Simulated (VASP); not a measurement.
```xyz
3
Lattice="4.3537 0.0000 0.0000 -1.4512 4.1047 0.0000 0.0000 0.0000 25.6857" Properties=species:S:1:pos:R:3 pbc="T T T"
Ba     1.4512     2.0523     9.3421
Ba     0.0000     0.0000    12.8428
Ba     1.4512     2.0523    16.3435
```

Calculation: PBE GGA, VASP's PBE PAW potentials (set 64) (plane waves; VASP 6.6.1). Numerical set-up: PREC = Normal, 400 eV cut-off, 7×7×1 Γ-centred mesh, first-order Methfessel-Paxton smearing of 0.10 eV, potentials Ba_sv.

Unless said otherwise, spin-orbit coupling is left out, though it shifts the bands of the heavy elements here.

**Question.** What does the run give for the energy per atom (σ→0), band gap (on the k-mesh) with the smallest direct gap where there is one?

**Answer.** 
```
Property                                                    Result
------------------------  ----------------------------------------
band gap (on the k-mesh)  none (metal, semimetal or under 0.01 eV)
energy per atom (σ→0)                               -1.674 eV/atom
```

Total energies compare only between runs with the same potentials, cut-off and functional.

The cell is a thin slab with vacuum, built from Ba (bcc): (110) face.
